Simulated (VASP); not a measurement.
A convergence study with VASP on CsSnI₃ (cubic perovskite): one setting is varied, all else stays as given below, so the limit is that of these other settings.

```
CsSnI3
1.0
    6.22000     0.00000     0.00000
    0.00000     6.22000     0.00000
    0.00000     0.00000     6.22000
Cs Sn I
1 1 3
Cartesian
  0.00000   0.00000   0.00000
  3.11000   3.11000   3.11000
  3.11000   0.00000   3.11000
  0.00000   3.11000   3.11000
  3.11000   3.11000   0.00000
```

These are PBE GGA, VASP's PBE PAW potentials (set 64) (plane waves; VASP) values and carry that method's errors. The tightest run used: 550 eV cut-off, 12×12×12 Γ-centred mesh, tetrahedra with Blöchl corrections, potentials Cs_sv Sn_d I.

Gaps are read on the run's mesh, which can miss a band edge.

| setting | E (eV/atom) | pressure (GPa) | gap on the mesh (eV) | irreducible k-points |
|---|---|---|---|---|
| 3×3×3 mesh | -2.8433 | 0.15 | 3.080 | 4 |
| 4×4×4 mesh | -2.7908 | 0.68 | 0.332 | 10 |
| 5×5×5 mesh | -2.8109 | 0.40 | 1.752 | 10 |

### Question
These are the cheaper rows. Estimate the results at 12×12×12 mesh, and how far the last row shown lies from them.

### Answer

```tsv
quantity	tightest run	last row shown is off by
E (eV/atom)	-2.8058	-0.0051
pressure (GPa)	0.47	-0.07
gap on the mesh (eV)	0.342	1.411
```

The compound is CsSnI3 in the cubic perovskite structure, the ideal cubic form; the compound distorts at low or room temperature. The cell was not relaxed at this level.
